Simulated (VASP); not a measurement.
# CsRe (F-43m) in VASP: notebook

Runs on CsRe. Level: PBE. Tasks: band structure.

Program: VASP 6.6.1. These are calculated values, not measurements. Logs are shortened: lines on timing, memory, paths and dates and some standing lists are left out, and cuts for length are marked.

**1. The crystal as given**

Symmetry: F-43m, No. 216, cubic system. The conventional cell has a = 6.845 Å, b = 6.845 Å, c = 6.845 Å, α = 90.00°, β = 90.00°, γ = 90.00°. Cs (site symmetry -43m) is surrounded by 4 Re at 2.96 Å. Around Re (site symmetry -43m) lie 4 Cs at 2.96 Å.

The cell was built by a generator and needn't be a form met in nature.

**2. Band structure, PBE**

Contents of INCAR:

```
PREC = Accurate
ENCUT = 600
EDIFF = 1E-7
ISMEAR = -1
SIGMA = 0.05
LREAL = False
LASPH = True
NELM = 60
ALGO = Fast
ISIF = 2
LWAVE = False
LCHARG = False
LMAXMIX = 4
GGA = PE
NBANDS = 15
```

Contents of KPOINTS:

```
regular mesh
0
Gamma
  7 7 7
```

Contents of POSCAR:

```
CsRe
1.0
    0.0000000000      3.4223023900      3.4223023900
    3.4223023900      0.0000000000      3.4223023900
    3.4223023900      3.4223023900      0.0000000000
Cs Re
1 1
Direct
    0.2500000000      0.2500000000      0.2500000000
    0.5000000000      0.5000000000      0.5000000000
```

Contents of KPOINTS_OPT:

```
path GXWKGLUWLK,UX
20
line-mode
reciprocal
 0.0000000000  0.0000000000  0.0000000000  G
 0.5000000000  0.0000000000  0.5000000000  X

 0.5000000000  0.0000000000  0.5000000000  X
 0.5000000000  0.2500000000  0.7500000000  W

 0.5000000000  0.2500000000  0.7500000000  W
 0.3750000000  0.3750000000  0.7500000000  K

 0.3750000000  0.3750000000  0.7500000000  K
 0.0000000000  0.0000000000  0.0000000000  G

 0.0000000000  0.0000000000  0.0000000000  G
 0.5000000000  0.5000000000  0.5000000000  L

 0.5000000000  0.5000000000  0.5000000000  L
 0.6250000000  0.2500000000  0.6250000000  U

 0.6250000000  0.2500000000  0.6250000000  U
 0.5000000000  0.2500000000  0.7500000000  W

 0.5000000000  0.2500000000  0.7500000000  W
 0.5000000000  0.5000000000  0.5000000000  L

 0.5000000000  0.5000000000  0.5000000000  L
 0.3750000000  0.3750000000  0.7500000000  K

 0.6250000000  0.2500000000  0.6250000000  U
 0.5000000000  0.0000000000  0.5000000000  X
```

Potentials or basis: VASP PAW PBE potentials, release 64 (Cs_sv, Re).

Command:

```bash
cat potpaw_PBE.64/Cs_sv/POTCAR potpaw_PBE.64/Re/POTCAR > POTCAR
mpirun -np 1 vasp_std > vasp.out
```

OUTCAR:

```text
PREC = Accurate
   ENCUT = 600
   EDIFF = 1E-7
   ISMEAR = -1
   LREAL = False
   LASPH = True
   NELM = 60
   ISIF = 2
   GGA = PE

 ion  position               nearest neighbor table
   1  0.250  0.250  0.250-   2 2.96   2 2.96   2 2.96   2 2.96
   2  0.500  0.500  0.500-   1 2.96   1 2.96   1 2.96   1 2.96

  LATTYP: Found a face centered cubic cell.
 ALAT       =     6.8446047800

  Lattice vectors:

 A1 = (   0.0000000000,   3.4223023900,   3.4223023900)
 A2 = (   3.4223023900,   0.0000000000,   3.4223023900)
 A3 = (   3.4223023900,   3.4223023900,   0.0000000000)

Analysis of symmetry for initial positions (statically):
=====================================================================
 Subroutine PRICEL returns:
 Original cell was already a primitive cell.

 Routine SETGRP: Setting up the symmetry group for a
 face centered cubic supercell.

 Subroutine GETGRP returns: Found 24 space group operations
 (whereof 24 operations were pure point group operations)
 out of a pool of 48 trial point group operations.

The static configuration has the point symmetry T_d .

Analysis of symmetry for dynamics (positions and initial velocities):
=====================================================================
 Subroutine PRICEL returns:
 Original cell was already a primitive cell.

 Routine SETGRP: Setting up the symmetry group for a
 face centered cubic supercell.

 Subroutine GETGRP returns: Found 24 space group operations
 (whereof 24 operations were pure point group operations)
 out of a pool of 48 trial point group operations.

The dynamic configuration has the point symmetry T_d .

 Subroutine INISYM returns: Found 24 space group operations
 (whereof 24 operations are pure point group operations),
 and found     1 'primitive' translations

----------------------------------------------------------------------------------------

                                     Primitive cell

  volume of cell :      80.1651

  direct lattice vectors                    reciprocal lattice vectors
     0.000000000  3.422302390  3.422302390    -0.146100474  0.146100474  0.146100474
     3.422302390  0.000000000  3.422302390     0.146100474 -0.146100474  0.146100474
     3.422302390  3.422302390  0.000000000     0.146100474  0.146100474 -0.146100474

  length of vectors
     4.839866454  4.839866454  4.839866454     0.253053443  0.253053443  0.253053443

  position of ions in fractional coordinates (direct lattice)
     0.250000000  0.250000000  0.250000000
     0.500000000  0.500000000  0.500000000

  ion indices of the primitive-cell ions
   primitive index   ion index
                 1           1
                 2           2

----------------------------------------------------------------------------------------

 KPOINTS: regular mesh

Automatic generation of k-mesh.
 Grid dimensions read from file:
 generate k-points for:    7    7    7

 Generating k-lattice:

  Cartesian coordinates                     Fractional coordinates (reciprocal lattice)
    -0.020871496  0.020871496  0.020871496     0.142857143  0.000000000  0.000000000
     0.020871496 -0.020871496  0.020871496     0.000000000  0.142857143  0.000000000
     0.020871496  0.020871496 -0.020871496     0.000000000  0.000000000  0.142857143

  Length of vectors
     0.036150492  0.036150492  0.036150492

  Shift w.r.t. Gamma in fractional coordinates (k-lattice)
     0.000000000  0.000000000  0.000000000

 Subroutine IBZKPT returns following result:
 ===========================================

 Found     20 irreducible k-points:

 Following reciprocal coordinates:
            Coordinates               Weight
  0.000000  0.000000  0.000000      1.000000
  0.142857  0.000000  0.000000      8.000000
  0.285714  0.000000  0.000000      8.000000
  0.428571  0.000000  0.000000      8.000000
  0.142857  0.142857  0.000000      6.000000
  0.285714  0.142857  0.000000     24.000000
[... 12 lines left out ...]
 -0.428571  0.428571  0.142857     24.000000
 -0.285714  0.428571  0.142857     24.000000
   k-points           NKPTS =     20   k-points in BZ     NKDIM =     20   number of bands    NBANDS=     15
   number of dos      NEDOS =    301   number of ions     NIONS =      2
   total plane-waves  NPLWV =  64000
   dimension x,y,z NGX =    40 NGY =   40 NGZ =   40
   dimension x,y,z NGXF=    80 NGYF=   80 NGZF=   80
   ions per type =               1   1
   NGX,Y,Z   is equivalent  to a cutoff of  13.74, 13.74, 13.74 a.u.
   NGXF,Y,Z  is equivalent  to a cutoff of  27.48, 27.48, 27.48 a.u.
 SYSTEM =  unknown system
   PREC   = accura    normal or accurate (medium, high low for compatibility)
   ISTART =      0    job   : 0-new  1-cont  2-samecut
   ICHARG =      2    charge: 1-file 2-atom 10-const
   ISPIN  =      1    spin polarized calculation?
   LNONCOLLINEAR =      F non collinear calculations
   LSORBIT =      F    spin-orbit coupling
   LASPH  =      T    aspherical Exc in radial PAW
   ENCUT  =  600.0 eV  44.10 Ry    6.64 a.u.   9.67  9.67  9.67*2*pi/ulx,y,z
   NELM   =     60;   NELMIN=  2; NELMDL= -5     # of ELM steps
   EDIFF  = 0.1E-06   stopping-criterion for ELM
   LREAL  =      F    real-space projection
   EDIFFG = 0.1E-05   stopping-criterion for IOM
   NSW    =      0    number of steps for IOM
   IBRION =     -1    ionic relax: 0-MD 1-quasi-New 2-CG
   NFREE  =      0    steps in history (QN), initial steepest desc. (CG)
   ISIF   =      2    stress and relaxation
   ISYM   =      2    0-nonsym 1-usesym 2-fastsym
   POTIM  = 0.5000    time-step for ionic-motion
   TEBEG  =    0.0;   TEEND  =   0.0 temperature during run
   PSTRESS=    0.0 pullay stress
   NELECT =      16.0000    total number of electrons
   NUPDOWN=      -1.0000    fix difference up-down
   EMIN   =  10.00;   EMAX   =-10.00  energy-range for DOS
   EFERMI =   0.00;   METHOD = LEGACY
   ISMEAR =    -1;   SIGMA  =   0.05  broadening in eV -4-tet -1-fermi 0-gaus
   EFERMI_NEDOS =   21; number of points for ismear=-14 and -15
   IALGO  =     68    algorithm
   IMIX   =      4    mixing-type and parameters
     AMIX     =   0.40;   BMIX     =  1.00
     AMIX_MAG =   1.60;   BMIX_MAG =  1.00
  volume/ion in A,a.u.               =      40.08       270.49
  Fermi-wavevector in a.u.,A,eV,Ry     =   0.956724  1.807945 12.453683  0.915320
  Thomas-Fermi vector in A             =   2.085677
   LORBIT       =      0    0 simple, 1 ext, 2 COOP (PROOUT), +10 PAW based schemes
   GGA     = PE    functional components
   LHFCALC =     F    Hartree Fock is set to
   AEXX    =    0.0000 exact exchange contribution
   IVDW    =     0    specifies the selected vdW correction
   LEPSILON=     F    determine dielectric tensor
   LRPA    =     F    only Hartree local field effects (RPA)
 non-spin polarized calculation
 RMM-DIIS sequential band-by-band and
  energy-cutoff  :      600.00
  volume of cell :       80.17
 maximum number of plane-waves:      2698
   NGX = 19   NGY = 19   NGZ = 19

 number of electron      16.0000000 magnetization

 Free energy of the ion-electron system (eV)
  ---------------------------------------------------
  ext. energy  EPLUGINS =         0.00000000
  ---------------------------------------------------
  free energy    TOTEN  =        -4.82475258 eV

  energy without entropy =       -4.76049496  energy(sigma->0) =       -4.79262377

 E-fermi :   1.3016     XC(G=0):  -8.4885

 val. band max:        1.2854734516   @ k =   0.4286   0.2857   0.0000
 cond. band min:       1.3126790965   @ k =  -0.4286   0.4286   0.0000
 fundamental gap:      0.0272056449
 Fermi energy:         1.3016449371

 k-point     1 :       0.0000    0.0000    0.0000
  band No.  band energies     occupation
      1     -20.5652      2.00000
      2      -7.5389      2.00000
      3      -7.5389      2.00000
      4      -7.5389      2.00000
      5      -1.0029      2.00000
      6       0.6849      1.99999
      7       0.6849      1.99999
      8       1.7840      0.00013
      9       1.7840      0.00013
     10       1.7840      0.00013
     11       4.7052      0.00000
     12       4.7052      0.00000
     13       4.7052      0.00000
     14       8.1345      0.00000
     15       9.0195      0.00000

 k-point     2 :       0.1429    0.0000    0.0000
  band No.  band energies     occupation
      1     -20.5557      2.00000
      2      -7.6339      2.00000
      3      -7.5377      2.00000
      4      -7.5377      2.00000
      5      -0.6737      2.00000
      6       0.6507      2.00000
      7       0.6507      2.00000
      8       1.6026      0.00485
      9       1.7776      0.00015
     10       1.7776      0.00015
     11       4.2280      0.00000
     12       4.8420      0.00000
     13       4.8420      0.00000
     14       8.6991      0.00000
     15       8.8632      0.00000

 k-point     3 :       0.2857    0.0000    0.0000
  band No.  band energies     occupation
      1     -20.5343      2.00000
      2      -7.8256      2.00000
      3      -7.5354      2.00000
      4      -7.5354      2.00000
      5       0.0642      2.00000
      6       0.6545      2.00000
      7       0.6545      2.00000
      8       1.1581      1.89286
      9       1.6433      0.00215
     10       1.6433      0.00215
     11       3.8249      0.00000
     12       5.1841      0.00000
     13       5.1841      0.00000
     14       8.5040      0.00000
     15       8.6884      0.00000
[... 271 lines left out ...]
 k-point    19 :      -0.4286    0.4286    0.1429
  band No.  band energies     occupation
      1     -20.5006      2.00000
      2      -7.9639      2.00000
      3      -7.6335      2.00000
      4      -7.5575      2.00000
      5       0.2393      2.00000
      6       0.4172      2.00000
      7       0.9658      1.99758
      8       1.2147      1.70128
      9       1.3938      0.27354
     10       1.8949      0.00001
     11       3.6879      0.00000
     12       5.5070      0.00000
     13       6.4017      0.00000
     14       7.2474      0.00000
     15       8.6796      0.00000

 k-point    20 :      -0.2857    0.4286    0.1429
  band No.  band energies     occupation
      1     -20.4992      2.00000
      2      -7.9091      2.00000
      3      -7.7082      2.00000
      4      -7.5552      2.00000
      5       0.2372      2.00000
      6       0.4446      2.00000
      7       0.8644      1.99968
      8       1.2491      1.48167
      9       1.5487      0.01420
     10       1.7998      0.00009
     11       4.1788      0.00000
     12       4.9145      0.00000
     13       6.2093      0.00000
     14       7.3136      0.00000
     15       8.8469      0.00000

------------------------ aborting loop because EDIFF is reached ----------------------------------------

  FORCE on cell =-STRESS in cart. coord.  units (eV):
  Direction    XX          YY          ZZ          XY          YZ          ZX
  --------------------------------------------------------------------------------------
  -------------------------------------------------------------------------------------
  Total       -0.4010892     -0.4010892     -0.4010892      0.0000000     -0.0000000      0.0000000
  in kB       -8.0161608     -8.0161608     -8.0161608      0.0000000     -0.0000000      0.0000000
  external PRESSURE =      -8.0161608 kB  Pullay stress =       0.0000000 kB

 VOLUME and BASIS-vectors are now :
 -----------------------------------------------------------------------------
  energy-cutoff  :      600.00
  volume of cell :       80.17
      direct lattice vectors                 reciprocal lattice vectors
     0.000000000  3.422302390  3.422302390    -0.146100474  0.146100474  0.146100474
     3.422302390  0.000000000  3.422302390     0.146100474 -0.146100474  0.146100474
     3.422302390  3.422302390  0.000000000     0.146100474  0.146100474 -0.146100474

 POSITION                                       TOTAL-FORCE (eV/Angst)
 -----------------------------------------------------------------------------------
      1.71115      1.71115      1.71115        -0.000000     -0.000000     -0.000000
      3.42230      3.42230      3.42230         0.000000      0.000000      0.000000
 -----------------------------------------------------------------------------------
    total drift:                               -0.000000     -0.000000     -0.000000

  FREE ENERGIE OF THE ION-ELECTRON SYSTEM (eV)
  ---------------------------------------------------
  free  energy   TOTEN  =        -4.8247525783 eV

  energy  without entropy=       -4.7604949582  energy(sigma->0) =       -4.79262377
```

Wall time 2.9 min (1 thread of Intel Xeon Platinum 8488C (Sapphire Rapids), shared host); peak memory 0.27 GiB.

Results:

| Property | Result |
| --- | --- |
| Free energy | -4.8248 eV |
| Pressure | -0.8 GPa |
| Band gap along the path | none (metal or under the smearing width) |

Levels at the corners of the path, in eV from the Fermi level:
```tsv
point	band 5	band 6	band 7	band 8	band 9	band 10	band 11	band 12
Γ	-2.30	-0.62	-0.62	0.48	0.48	0.48	3.40	3.40
X	-1.05	-0.99	-0.18	-0.18	-0.13	0.89	1.99	5.01
X	-1.05	-0.99	-0.18	-0.18	-0.13	0.89	1.99	5.01
W	-1.06	-0.92	-0.41	-0.07	0.29	0.55	3.01	3.43
W	-1.06	-0.92	-0.41	-0.07	0.29	0.55	3.01	3.43
K	-1.10	-0.77	-0.48	-0.04	0.13	0.58	2.52	4.41
K	-1.10	-0.77	-0.48	-0.04	0.13	0.58	2.52	4.41
Γ	-2.30	-0.62	-0.62	0.48	0.48	0.48	3.40	3.40
Γ	-2.30	-0.62	-0.62	0.48	0.48	0.48	3.40	3.40
L	-0.67	-0.50	-0.50	-0.50	0.04	0.04	2.80	4.20
L	-0.67	-0.50	-0.50	-0.50	0.04	0.04	2.80	4.20
U	-1.10	-0.77	-0.48	-0.04	0.13	0.58	2.52	4.41
U	-1.10	-0.77	-0.48	-0.04	0.13	0.58	2.52	4.41
W	-1.06	-0.92	-0.41	-0.07	0.29	0.55	3.01	3.43
W	-1.06	-0.92	-0.41	-0.07	0.29	0.55	3.01	3.43
L	-0.67	-0.50	-0.50	-0.50	0.04	0.04	2.80	4.20
L	-0.67	-0.50	-0.50	-0.50	0.04	0.04	2.80	4.20
K	-1.10	-0.77	-0.48	-0.04	0.13	0.58	2.52	4.41
U	-1.10	-0.77	-0.48	-0.04	0.13	0.58	2.52	4.41
X	-1.05	-0.99	-0.18	-0.18	-0.13	0.89	1.99	5.01
```

Caveat: spin-orbit coupling is left out, which moves the levels of the heavy elements.

**3. Band structure, PBE**

INCAR: that of step 2 with these lines changed.

```diff
@@ -14,2 +14,2 @@
 GGA = PE
-NBANDS = 15
+NBANDS = 18
```

KPOINTS is that of step 2.

POSCAR is that of step 2.

KPOINTS_OPT is that of step 2.

Potentials or basis: VASP PAW PBE potentials, release 64 (Cs_sv, Re_pv).

Command:

```bash
cat potpaw_PBE.64/Cs_sv/POTCAR potpaw_PBE.64/Re_pv/POTCAR > POTCAR
mpirun -np 1 vasp_std > vasp.out
```

It took 3.6 min on 1 thread of Intel Xeon Platinum 8488C (Sapphire Rapids), shared host; peak memory 0.26 GiB.

Results (log left out):

* Free energy: -4.8124 eV
* Pressure: -0.7 GPa
* Band gap along the path: none (metal or under the smearing width)

Levels at the corners of the path, in eV from the Fermi level:
```
point  band 8  band 9  band 10  band 11  band 12  band 13  band 14  band 15
    Γ   -2.31   -0.62    -0.62     0.48     0.48     0.48     3.40     3.40
    X   -1.05   -0.99    -0.18    -0.18    -0.13     0.89     1.99     5.01
    X   -1.05   -0.99    -0.18    -0.18    -0.13     0.89     1.99     5.01
    W   -1.06   -0.92    -0.41    -0.07     0.29     0.55     3.01     3.43
    W   -1.06   -0.92    -0.41    -0.07     0.29     0.55     3.01     3.43
    K   -1.10   -0.77    -0.48    -0.04     0.13     0.57     2.52     4.41
    K   -1.10   -0.77    -0.48    -0.04     0.13     0.57     2.52     4.41
    Γ   -2.31   -0.62    -0.62     0.48     0.48     0.48     3.40     3.40
    Γ   -2.31   -0.62    -0.62     0.48     0.48     0.48     3.40     3.40
    L   -0.68   -0.50    -0.50    -0.50     0.04     0.04     2.80     4.20
    L   -0.68   -0.50    -0.50    -0.50     0.04     0.04     2.80     4.20
    U   -1.10   -0.77    -0.48    -0.04     0.13     0.57     2.52     4.41
    U   -1.10   -0.77    -0.48    -0.04     0.13     0.57     2.52     4.41
    W   -1.06   -0.92    -0.41    -0.07     0.29     0.55     3.01     3.43
    W   -1.06   -0.92    -0.41    -0.07     0.29     0.55     3.01     3.43
    L   -0.68   -0.50    -0.50    -0.50     0.04     0.04     2.80     4.20
    L   -0.68   -0.50    -0.50    -0.50     0.04     0.04     2.80     4.20
    K   -1.10   -0.77    -0.48    -0.04     0.13     0.57     2.52     4.41
    U   -1.10   -0.77    -0.48    -0.04     0.13     0.57     2.52     4.41
    X   -1.05   -0.99    -0.18    -0.18    -0.13     0.89     1.99     5.01
```

Caveat: spin-orbit coupling is left out, which moves the levels of the heavy elements.
